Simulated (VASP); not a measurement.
Level of theory: PBE GGA, VASP's PBE PAW potentials (set 64) (plane waves; VASP).

VASP ran on this input.

File POSCAR:
```
NaF
1
    0.0000000000     2.2991280803     2.2991280803
    2.3460490615     0.0000000000     2.2991280803
    2.3460490615     2.2991280803     0.0000000000
Na F
1 1
Direct
  0.0000000000   0.0000000000   0.0000000000
  0.5000000000   0.5000000000   0.5000000000
```

INCAR:
```
SYSTEM = NaF
PREC = Accurate
ENCUT = 600
EDIFF = 1E-7
NELM = 100
ALGO = Normal
LREAL = .FALSE.
LASPH = .TRUE.
ISMEAR = 0
SIGMA = 0.05
GGA = PE
LWAVE = .FALSE.
LCHARG = .FALSE.
ISIF = 2
IBRION = 2
NSW = 30
EDIFFG = -0.01
```

**KPOINTS**
```
K-points
0
Gamma
10 10 10
```

POTCAR, in this order: Na_pv F (PBE.64 set). Program: vasp_std.

What VASP printed:

OUTCAR:
```
 ion  position               nearest neighbor table
   1  0.000  0.000  0.000-   2 2.30   2 2.30   2 2.30   2 2.30   2 2.35   2 2.35
   2  0.500  0.500  0.500-   1 2.30   1 2.30   1 2.30   1 2.30   1 2.35   1 2.35
  LATTYP: Found a body centered tetragonal cell.
 ALAT       =     3.2514581128
 C/A-ratio  =     1.4430750636
 Subroutine PRICEL returns:
 Original cell was already a primitive cell.
 Subroutine GETGRP returns: Found 16 space group operations
The static configuration has the point symmetry D_4h.
The dynamic configuration has the point symmetry D_4h.
 Subroutine INISYM returns: Found 16 space group operations
 Subroutine IBZKPT returns following result:
 Found    102 irreducible k-points:

 Following reciprocal coordinates:
            Coordinates               Weight
  0.000000  0.000000  0.000000      1.000000
  0.100000 -0.000000 -0.000000      8.000000
  0.200000 -0.000000 -0.000000      8.000000
  0.300000  0.000000  0.000000      8.000000
  0.400000  0.000000  0.000000      8.000000
  0.500000  0.000000  0.000000      4.000000
  0.100000  0.100000  0.000000      4.000000
  0.200000  0.100000  0.000000     16.000000
...
```

### OSZICAR
```
       N       E                     dE             d eps       ncg     rms          rms(c)
DAV:   1     0.121831256891E+03    0.12183E+03   -0.90127E+03  2276   0.172E+03
DAV:   2    -0.243481893587E+01   -0.12427E+03   -0.11459E+03  2468   0.393E+02
DAV:   3    -0.938266909583E+01   -0.69479E+01   -0.69251E+01  2526   0.935E+01
DAV:   4    -0.945424073352E+01   -0.71572E-01   -0.71559E-01  2501   0.101E+01
DAV:   5    -0.945499556553E+01   -0.75483E-03   -0.75482E-03  2553   0.108E+00    0.542E+00
DAV:   6    -0.856945055091E+01    0.88555E+00   -0.38305E+00  2761   0.189E+01    0.185E+00
DAV:   7    -0.855843578580E+01    0.11015E-01   -0.29661E-02  2265   0.260E+00    0.105E+00
DAV:   8    -0.855961143896E+01   -0.11757E-02   -0.28841E-02  2265   0.431E+00    0.122E-01
DAV:   9    -0.856047139135E+01   -0.85995E-03   -0.39475E-03  2568   0.694E-01    0.873E-02
DAV:  10    -0.856038943813E+01    0.81953E-04   -0.51466E-04  2361   0.327E-01    0.113E-02
DAV:  11    -0.856038709364E+01    0.23445E-05   -0.15814E-05  2568   0.774E-02    0.338E-03
DAV:  12    -0.856038734725E+01   -0.25362E-06   -0.12411E-06  2319   0.188E-02    0.155E-03
DAV:  13    -0.856038706831E+01    0.27894E-06   -0.17954E-07  2340   0.484E-03    0.291E-04
DAV:  14    -0.856038704244E+01    0.25871E-07   -0.88646E-09  1389   0.188E-03
   1 F= -.85603870E+01 E0= -.85603870E+01  d E =-.856039E+01
```

### OUTCAR
```
------------------------ aborting loop because EDIFF is reached ----------------------------------------
  FORCE on cell =-STRESS in cart. coord.  units (eV):
  Direction    XX          YY          ZZ          XY          YZ          ZX
  --------------------------------------------------------------------------------------
  Total        0.1488754      0.4219270      0.4219270      0.0000000      0.0000000     -0.0000000
  in kB        9.6170095     27.2555212     27.2555212      0.0000000      0.0000000     -0.0000000
  external PRESSURE =      21.3760173 kB  Pullay stress =       0.0000000 kB
  volume of cell :       24.80
      direct lattice vectors                 reciprocal lattice vectors
     0.000000000  2.299128080  2.299128080    -0.213124273  0.217473748  0.217473748
     2.346049062  0.000000000  2.299128080     0.213124273 -0.217473748  0.217473748
     2.346049062  2.299128080  0.000000000     0.213124273  0.217473748 -0.217473748
  FREE ENERGIE OF THE ION-ELECTRON SYSTEM (eV)
  ---------------------------------------------------
  free  energy   TOTEN  =        -8.5603870424 eV

  energy  without entropy=       -8.5603870424  energy(sigma->0) =       -8.56038704

 reached required accuracy - stopping structural energy minimisation
```
(Selected blocks of OUTCAR.)

The compound is NaF in the rock salt structure. This cell was strained or had an atom moved on purpose.
